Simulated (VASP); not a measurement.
# CeSb (Fm-3m) in VASP: single point with r2SCAN

Aim: the single point of CeSb with r2SCAN.

All numbers are computed with VASP 6.6.1; they aren't measurements. Logs are shortened: lines on timing, memory, paths and dates and some standing lists are left out, and cuts for length are marked.

## 1. The cell of the first run

It takes space group Fm-3m (No. 225, cubic). The conventional cell has a = 6.301 Å, b = 6.301 Å, c = 6.301 Å, α = 90.00°, β = 90.00°, γ = 90.00°. Ce (site symmetry m-3m) has 6 Sb at 3.15 Å within 4.1 Å. Within 4.1 Å of Sb (site symmetry m-3m) lie 6 Ce at 3.15 Å.

## 2. Single point, r2SCAN

POSCAR reads:

```
CeSb
1.0
    0.0000000000      3.1502950000      3.1502950000
    3.1502950000      0.0000000000      3.1502950000
    3.1502950000      3.1502950000      0.0000000000
Ce Sb
1 1
Direct
    0.0000000000      0.0000000000      0.0000000000
    0.5000000000      0.5000000000      0.5000000000
```

INCAR.step1 reads:

```
PREC = Accurate
ENCUT = 800
ISMEAR = -1
SIGMA = 0.1
LREAL = False
LASPH = True
NELM = 200
NBANDS = 16
GGA = PE
ALGO = Normal
EDIFF = 1E-5
LWAVE = True
LCHARG = False
GGA_COMPAT = False
LMAXMIX = 6
```

INCAR.step2 reads:

```
PREC = Accurate
ENCUT = 800
EDIFF = 1E-6
ISMEAR = -1
SIGMA = 0.1
LREAL = False
LASPH = True
NELM = 200
ALGO = Normal
ISIF = 2
LWAVE = False
LCHARG = False
METAGGA = R2SCAN
LMIXTAU = True
NBANDS = 16
ISTART = 1
GGA_COMPAT = False
LMAXMIX = 6
```

KPOINTS reads:

```
Automatic mesh
0
Gamma
  7 7 7
```

Potentials or basis: VASP PAW PBE potentials, release 64 (Ce, Sb).

Started as:

```bash
cat potpaw_PBE.64/Ce/POTCAR potpaw_PBE.64/Sb/POTCAR > POTCAR
cp INCAR.step1 INCAR
mpirun -np 1 vasp_std > vasp.out
cp INCAR.step2 INCAR
mpirun -np 1 vasp_std > vasp.out
```

OUTCAR:

```text
PREC = Accurate
   ENCUT = 800
   EDIFF = 1E-6
   ISMEAR = -1
   LREAL = False
   LASPH = True
   NELM = 200
   ISIF = 2
   METAGGA = R2SCAN
   ISTART = 1

 ion  position               nearest neighbor table
   1  0.000  0.000  0.000-   2 3.15   2 3.15   2 3.15   2 3.15   2 3.15   2 3.15
   2  0.500  0.500  0.500-   1 3.15   1 3.15   1 3.15   1 3.15   1 3.15   1 3.15

  LATTYP: Found a face centered cubic cell.
 ALAT       =     6.3005900000

  Lattice vectors:

 A1 = (   0.0000000000,   3.1502950000,   3.1502950000)
 A2 = (   3.1502950000,   0.0000000000,   3.1502950000)
 A3 = (   3.1502950000,   3.1502950000,   0.0000000000)

Analysis of symmetry for initial positions (statically):
=====================================================================
 Subroutine PRICEL returns:
 Original cell was already a primitive cell.

 Routine SETGRP: Setting up the symmetry group for a
 face centered cubic supercell.

 Subroutine GETGRP returns: Found 48 space group operations
 (whereof 48 operations were pure point group operations)
 out of a pool of 48 trial point group operations.

The static configuration has the point symmetry O_h .

Analysis of symmetry for dynamics (positions and initial velocities):
=====================================================================
 Subroutine PRICEL returns:
 Original cell was already a primitive cell.

 Routine SETGRP: Setting up the symmetry group for a
 face centered cubic supercell.

 Subroutine GETGRP returns: Found 48 space group operations
 (whereof 48 operations were pure point group operations)
 out of a pool of 48 trial point group operations.

The dynamic configuration has the point symmetry O_h .

 Subroutine INISYM returns: Found 48 space group operations
 (whereof 48 operations are pure point group operations),
 and found     1 'primitive' translations

----------------------------------------------------------------------------------------

                                     Primitive cell

  volume of cell :      62.5293

  direct lattice vectors                    reciprocal lattice vectors
     0.000000000  3.150295000  3.150295000    -0.158715295  0.158715295  0.158715295
     3.150295000  0.000000000  3.150295000     0.158715295 -0.158715295  0.158715295
     3.150295000  3.150295000  0.000000000     0.158715295  0.158715295 -0.158715295

  length of vectors
     4.455189914  4.455189914  4.455189914     0.274902955  0.274902955  0.274902955

  position of ions in fractional coordinates (direct lattice)
     0.000000000  0.000000000  0.000000000
     0.500000000  0.500000000  0.500000000

  ion indices of the primitive-cell ions
   primitive index   ion index
                 1           1
                 2           2

----------------------------------------------------------------------------------------

 KPOINTS: Automatic mesh

Automatic generation of k-mesh.
 Grid dimensions read from file:
 generate k-points for:    7    7    7

 Generating k-lattice:

  Cartesian coordinates                     Fractional coordinates (reciprocal lattice)
    -0.022673614  0.022673614  0.022673614     0.142857143  0.000000000  0.000000000
     0.022673614 -0.022673614  0.022673614     0.000000000  0.142857143  0.000000000
     0.022673614  0.022673614 -0.022673614     0.000000000  0.000000000  0.142857143

  Length of vectors
     0.039271851  0.039271851  0.039271851

  Shift w.r.t. Gamma in fractional coordinates (k-lattice)
     0.000000000  0.000000000  0.000000000

 Subroutine IBZKPT returns following result:
 ===========================================

 Found     20 irreducible k-points:

 Following reciprocal coordinates:
            Coordinates               Weight
  0.000000  0.000000  0.000000      1.000000
  0.142857  0.000000  0.000000      8.000000
  0.285714  0.000000  0.000000      8.000000
  0.428571  0.000000  0.000000      8.000000
  0.142857  0.142857  0.000000      6.000000
  0.285714  0.142857  0.000000     24.000000
[... 12 lines left out ...]
 -0.428571  0.428571  0.142857     24.000000
 -0.285714  0.428571  0.142857     24.000000
   k-points           NKPTS =     20   k-points in BZ     NKDIM =     20   number of bands    NBANDS=     16
   number of dos      NEDOS =    301   number of ions     NIONS =      2
   total plane-waves  NPLWV =  74088
   dimension x,y,z NGX =    42 NGY =   42 NGZ =   42
   dimension x,y,z NGXF=    84 NGYF=   84 NGZF=   84
   ions per type =               1   1
   NGX,Y,Z   is equivalent  to a cutoff of  15.67, 15.67, 15.67 a.u.
   NGXF,Y,Z  is equivalent  to a cutoff of  31.34, 31.34, 31.34 a.u.
 SYSTEM =  unknown system
   PREC   = accura    normal or accurate (medium, high low for compatibility)
   ISTART =      1    job   : 0-new  1-cont  2-samecut
   ICHARG =      0    charge: 1-file 2-atom 10-const
   ISPIN  =      1    spin polarized calculation?
   LNONCOLLINEAR =      F non collinear calculations
   LSORBIT =      F    spin-orbit coupling
   LASPH  =      T    aspherical Exc in radial PAW
   ENCUT  =  800.0 eV  58.80 Ry    7.67 a.u.  10.27 10.27 10.27*2*pi/ulx,y,z
   NELM   =    200;   NELMIN=  2; NELMDL=  0     # of ELM steps
   EDIFF  = 0.1E-05   stopping-criterion for ELM
   LREAL  =      F    real-space projection
   EDIFFG = 0.1E-04   stopping-criterion for IOM
   NSW    =      0    number of steps for IOM
   IBRION =     -1    ionic relax: 0-MD 1-quasi-New 2-CG
   NFREE  =      0    steps in history (QN), initial steepest desc. (CG)
   ISIF   =      2    stress and relaxation
   ISYM   =      2    0-nonsym 1-usesym 2-fastsym
   POTIM  = 0.5000    time-step for ionic-motion
   TEBEG  =    0.0;   TEEND  =   0.0 temperature during run
   PSTRESS=    0.0 pullay stress
   NELECT =      17.0000    total number of electrons
   NUPDOWN=      -1.0000    fix difference up-down
   EMIN   =  10.00;   EMAX   =-10.00  energy-range for DOS
   EFERMI =   0.00;   METHOD = LEGACY
   ISMEAR =    -1;   SIGMA  =   0.10  broadening in eV -4-tet -1-fermi 0-gaus
   EFERMI_NEDOS =   21; number of points for ismear=-14 and -15
   IALGO  =     38    algorithm
   IMIX   =      4    mixing-type and parameters
     AMIX     =   0.40;   BMIX     =  1.00
     AMIX_MAG =   1.60;   BMIX_MAG =  1.00
  volume/ion in A,a.u.               =      31.26       210.98
  Fermi-wavevector in a.u.,A,eV,Ry     =   1.060547  2.004143 15.303288  1.124760
  Thomas-Fermi vector in A             =   2.195932
   LORBIT       =      0    0 simple, 1 ext, 2 COOP (PROOUT), +10 PAW based schemes
   METAGGA = R2SCAN    functional components
   LHFCALC =     F    Hartree Fock is set to
   AEXX    =    0.0000 exact exchange contribution
   IVDW    =     0    specifies the selected vdW correction
   LEPSILON=     F    determine dielectric tensor
   LRPA    =     F    only Hartree local field effects (RPA)
 non-spin polarized calculation
  energy-cutoff  :      800.00
  volume of cell :       62.53
 maximum number of plane-waves:      3234
 NGX is ok and might be reduce to    42
   NGX = 21   NGY = 21   NGZ = 21

 number of electron      17.0000000 magnetization

 Free energy of the ion-electron system (eV)
  ---------------------------------------------------
  ext. energy  EPLUGINS =         0.00000000
  ---------------------------------------------------
  free energy    TOTEN  =       -59.02953742 eV

  energy without entropy =      -58.80624509  energy(sigma->0) =      -58.91789126

 E-fermi :   7.1730     XC(G=0): -10.4259

 val. band max:        7.1695836991   @ k =   0.2857   0.1429   0.0000
 cond. band min:       7.2031575404   @ k =   0.1429   0.1429   0.0000
 fundamental gap:      0.0335738413
 Fermi energy:         7.1730420772

 k-point     1 :       0.0000    0.0000    0.0000
  band No.  band energies     occupation
      1     -29.0315      2.00000
      2     -11.2656      2.00000
      3     -11.2656      2.00000
      4     -11.2656      2.00000
      5      -2.9611      2.00000
      6       6.3624      1.99940
[... 8 lines left out ...]
     15       8.0587      0.00028
     16       8.7089      0.00000

 k-point     2 :       0.1429    0.0000    0.0000
  band No.  band energies     occupation
      1     -29.0273      2.00000
      2     -11.3415      2.00000
      3     -11.2675      2.00000
      4     -11.2675      2.00000
      5      -2.7068      2.00000
      6       5.6626      2.00000
[... 8 lines left out ...]
     15       7.8321      0.00274
     16       8.5118      0.00000

 k-point     3 :       0.2857    0.0000    0.0000
  band No.  band energies     occupation
      1     -29.0181      2.00000
      2     -11.5040      2.00000
      3     -11.2719      2.00000
      4     -11.2719      2.00000
      5      -2.0747      2.00000
      6       4.2344      2.00000
[... 8 lines left out ...]
     15       7.7100      0.00927
     16       9.2754      0.00000

 k-point     4 :       0.4286    0.0000    0.0000
  band No.  band energies     occupation
      1     -29.0107      2.00000
      2     -11.6269      2.00000
      3     -11.2754      2.00000
      4     -11.2754      2.00000
      5      -1.4570      2.00000
      6       3.1724      2.00000
[... 8 lines left out ...]
     15       7.7131      0.00899
     16      10.1257      0.00000

 k-point     5 :       0.1429    0.1429    0.0000
  band No.  band energies     occupation
      1     -29.0259      2.00000
      2     -11.3298      2.00000
      3     -11.2858      2.00000
      4     -11.2858      2.00000
      5      -2.6529      2.00000
      6       5.1378      2.00000
[... 8 lines left out ...]
     15       8.0323      0.00037
     16       8.0323      0.00037

 k-point     6 :       0.2857    0.1429    0.0000
  band No.  band energies     occupation
      1     -29.0183      2.00000
      2     -11.4480      2.00000
      3     -11.3006      2.00000
      4     -11.2898      2.00000
      5      -2.2354      2.00000
      6       4.3117      2.00000
[... 8 lines left out ...]
     15       7.8188      0.00313
     16       8.3833      0.00001

 k-point     7 :       0.4286    0.1429    0.0000
  band No.  band energies     occupation
      1     -29.0102      2.00000
      2     -11.5734      2.00000
      3     -11.3046      2.00000
      4     -11.3007      2.00000
      5      -1.7149      2.00000
      6       3.6154      2.00000
[... 8 lines left out ...]
     15       7.7275      0.00778
     16       9.0531      0.00000

 k-point     8 :      -0.4286    0.1429    0.0000
  band No.  band energies     occupation
      1     -29.0077      2.00000
      2     -11.6104      2.00000
      3     -11.3252      2.00000
      4     -11.2862      2.00000
      5      -1.4994      2.00000
      6       3.3114      2.00000
[... 8 lines left out ...]
     15       7.7135      0.00895
     16       9.9470      0.00000

 k-point     9 :      -0.2857    0.1429    0.0000
  band No.  band energies     occupation
      1     -29.0128      2.00000
      2     -11.5386      2.00000
      3     -11.3317      2.00000
      4     -11.2678      2.00000
      5      -1.8163      2.00000
      6       3.7544      2.00000
[... 8 lines left out ...]
     15       7.7108      0.00920
     16       9.3393      0.00000
[... 96 lines left out ...]
 k-point    15 :       0.4286    0.4286    0.0000
  band No.  band energies     occupation
      1     -29.0028      2.00000
      2     -11.5275      2.00000
      3     -11.3693      2.00000
      4     -11.3693      2.00000
      5      -2.2308      2.00000
      6       4.6779      2.00000
[... 8 lines left out ...]
     15       8.2218      0.00006
     16       8.2218      0.00006

 k-point    16 :      -0.4286    0.4286    0.0000
  band No.  band energies     occupation
      1     -29.0014      2.00000
      2     -11.5214      2.00000
      3     -11.4089      2.00000
      4     -11.3614      2.00000
      5      -2.1378      2.00000
      6       4.8823      2.00000
[... 8 lines left out ...]
     15       7.9544      0.00081
     16       8.3311      0.00002

 k-point    17 :       0.4286    0.2857    0.1429
  band No.  band energies     occupation
      1     -29.0112      2.00000
      2     -11.5024      2.00000
      3     -11.3586      2.00000
      4     -11.2956      2.00000
      5      -1.9586      2.00000
      6       3.9546      2.00000
[... 8 lines left out ...]
     15       7.7680      0.00520
     16       8.7261      0.00000

 k-point    18 :      -0.4286    0.2857    0.1429
  band No.  band energies     occupation
      1     -29.0055      2.00000
      2     -11.5484      2.00000
      3     -11.3858      2.00000
      4     -11.3155      2.00000
      5      -1.7347      2.00000
      6       3.8348      2.00000
[... 8 lines left out ...]
     15       7.7309      0.00753
     16       9.3623      0.00000

 k-point    19 :      -0.4286    0.4286    0.1429
  band No.  band energies     occupation
      1     -29.0027      2.00000
      2     -11.5125      2.00000
      3     -11.3994      2.00000
      4     -11.3681      2.00000
      5      -2.0161      2.00000
      6       4.5790      2.00000
[... 8 lines left out ...]
     15       7.8213      0.00305
     16       8.7470      0.00000

 k-point    20 :      -0.2857    0.4286    0.1429
  band No.  band energies     occupation
      1     -29.0021      2.00000
      2     -11.4711      2.00000
      3     -11.4671      2.00000
      4     -11.3571      2.00000
      5      -1.8734      2.00000
      6       4.3990      2.00000
[... 8 lines left out ...]
     15       7.7522      0.00609
     16       9.3263      0.00000

------------------------ aborting loop because EDIFF is reached ----------------------------------------

  FORCE on cell =-STRESS in cart. coord.  units (eV):
  Direction    XX          YY          ZZ          XY          YZ          ZX
  --------------------------------------------------------------------------------------
  -------------------------------------------------------------------------------------
  Total        0.7263501      0.7263501      0.7263501      0.0000000      0.0000000      0.0000000
  in kB       18.6111375     18.6111375     18.6111375      0.0000000      0.0000000      0.0000000
  external PRESSURE =      18.6111375 kB  Pullay stress =       0.0000000 kB

 VOLUME and BASIS-vectors are now :
 -----------------------------------------------------------------------------
  energy-cutoff  :      800.00
  volume of cell :       62.53
      direct lattice vectors                 reciprocal lattice vectors
     0.000000000  3.150295000  3.150295000    -0.158715295  0.158715295  0.158715295
     3.150295000  0.000000000  3.150295000     0.158715295 -0.158715295  0.158715295
     3.150295000  3.150295000  0.000000000     0.158715295  0.158715295 -0.158715295

 POSITION                                       TOTAL-FORCE (eV/Angst)
 -----------------------------------------------------------------------------------
      0.00000      0.00000      0.00000        -0.000000      0.000000     -0.000000
      3.15029      3.15029      3.15029         0.000000     -0.000000      0.000000
 -----------------------------------------------------------------------------------
    total drift:                               -0.000000     -0.000000     -0.000000

  FREE ENERGIE OF THE ION-ELECTRON SYSTEM (eV)
  ---------------------------------------------------
  free  energy   TOTEN  =       -59.0295374172 eV

  energy  without entropy=      -58.8062450930  energy(sigma->0) =      -58.91789126
```

Run time: 3.2 min. Hardware: 1 thread of Intel Xeon 8481C, shared host; peak memory 0.33 GiB.

Results:

```
Free energy            : -59.0295 eV
Pressure               : 1.9 GPa
Band gap on the k mesh : zero (an odd number of electrons rules out a gap without spin polarisation)
```

Levels at points of the mesh, in eV from the Fermi level:
| k point | band 5 | band 6 | band 7 | band 8 | band 9 | band 10 | band 11 | band 12 |
| --- | --- | --- | --- | --- | --- | --- | --- | --- |
| (0.00, 0.00, 0.00) | -10.13 | -0.81 | -0.81 | -0.81 | 0.14 | 0.53 | 0.53 | 0.53 |

Caveat: the PAW data sets were made with another functional, which shifts forces and pressure a little; spin-orbit coupling is left out, which moves the levels of the heavy elements; an odd number of electrons without spin polarisation forces a metal; a magnetic or distorted state may lie lower; semilocal functionals describe open f shells poorly, which spoils levels, moments and volumes. Spin polarisation is off, so any magnetic state and its effect on volume and gap are missing.

The gap in the log of VASP goes by the Fermi energy; the results here count the filled bands.